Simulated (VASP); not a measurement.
OSZICAR of a VASP run on Ag₂O (cuprite):

OSZICAR:
```
       N       E                     dE             d eps       ncg     rms          rms(c)
DAV:   1     0.421057158319E+03    0.42106E+03   -0.31573E+04  1320   0.186E+03
DAV:   2     0.105023964966E+01   -0.42001E+03   -0.40774E+03  1445   0.386E+02
DAV:   3    -0.251593995280E+02   -0.26210E+02   -0.25897E+02  1540   0.915E+01
DAV:   4    -0.255465015524E+02   -0.38710E+00   -0.38637E+00  1401   0.119E+01
DAV:   5    -0.255504277636E+02   -0.39262E-02   -0.39232E-02  1575   0.117E+00    0.196E+01
DAV:   6    -0.218311592381E+02    0.37193E+01   -0.25686E+01  1636   0.363E+01    0.117E+01
DAV:   7    -0.214855947726E+02    0.34556E+00   -0.25106E+00  1471   0.129E+01    0.830E+00
DAV:   8    -0.215816182036E+02   -0.96023E-01   -0.15191E+00  1418   0.673E+00    0.387E+00
DAV:   9    -0.214647021227E+02    0.11692E+00   -0.37240E-01  1573   0.379E+00    0.763E-01
DAV:  10    -0.214640137279E+02    0.68839E-03   -0.29216E-02  1361   0.102E+00    0.240E-01
DAV:  11    -0.214639171497E+02    0.96578E-04   -0.87482E-04  1584   0.172E-01    0.138E-01
DAV:  12    -0.214639277518E+02   -0.10602E-04   -0.16409E-04  1344   0.967E-02    0.299E-02
DAV:  13    -0.214639137474E+02    0.14004E-04   -0.72001E-05  1905   0.656E-02    0.113E-02
DAV:  14    -0.214639143687E+02   -0.62127E-06   -0.80213E-06  1359   0.177E-02
   1 F= -.17988693E+02 E0= -.17988846E+02  d E =-.179887E+02
       N       E                     dE             d eps       ncg     rms          rms(c)
DAV:   1    -0.273024616540E+02   -0.58385E+01   -0.98652E+01  1464   0.759E+01    0.166E+01
DAV:   2    -0.213595075429E+02    0.59430E+01   -0.27910E+01  1478   0.359E+01    0.537E+00
DAV:   3    -0.213010784500E+02    0.58429E-01   -0.29917E-01  1342   0.373E+00    0.326E+00
DAV:   4    -0.212667622199E+02    0.34316E-01   -0.57446E-02  1398   0.169E+00    0.281E-01
DAV:   5    -0.212662369141E+02    0.52531E-03   -0.55649E-03  1468   0.468E-01    0.101E-01
DAV:   6    -0.212663127111E+02   -0.75797E-04   -0.24852E-04  1374   0.118E-01    0.502E-02
DAV:   7    -0.212663342278E+02   -0.21517E-04   -0.11784E-04  1518   0.649E-02    0.242E-02
DAV:   8    -0.212663322590E+02    0.19688E-05   -0.45408E-05  1491   0.386E-02    0.489E-03
DAV:   9    -0.212663317732E+02    0.48586E-06   -0.28651E-06  1053   0.118E-02
   2 F= -.18081588E+02 E0= -.18081744E+02  d E =-.928956E-01
       N       E                     dE             d eps       ncg     rms          rms(c)
DAV:   1    -0.218537179889E+02   -0.58739E+00   -0.81833E+00  1390   0.225E+01    0.500E+00
DAV:   2    -0.213828049694E+02    0.47091E+00   -0.19874E+00  1515   0.946E+00    0.210E+00
DAV:   3    -0.213720824939E+02    0.10722E-01   -0.34869E-02  1636   0.173E+00    0.145E+00
DAV:   4    -0.213693652758E+02    0.27172E-02   -0.64406E-03  1369   0.583E-01    0.597E-01
DAV:   5    -0.213685841041E+02    0.78117E-03   -0.10393E-03  1430   0.312E-01    0.410E-02
DAV:   6    -0.213685949609E+02   -0.10857E-04   -0.39030E-04  1512   0.113E-01    0.381E-02
DAV:   7    -0.213685887448E+02    0.62161E-05   -0.42603E-05  1469   0.373E-02    0.789E-03
DAV:   8    -0.213685887592E+02   -0.14415E-07   -0.27478E-06  1049   0.110E-02
   3 F= -.18102033E+02 E0= -.18102164E+02  d E =-.113340E+00
```

Which electronic solver shows in the log?

It is blocked Davidson (ALGO = Normal, or the opening steps of other solvers). The INCAR had ALGO = Normal.

Can the final energy be trusted as converged?

The run converged. It stopped with EDIFF = 1E-6, NELM = 100, NSW = 40 and EDIFFG = -0.02 after 3 ionic steps (PBE GGA, plane waves, VASP's PBE PAW potentials (set 64)). Energy and stress use the plane-wave basis of the starting cell.

The compound is Ag2O in the cuprite structure. This run relaxes it under an external pressure of 5 GPa. Symmetry was kept, so distortions that lower it aren't found.
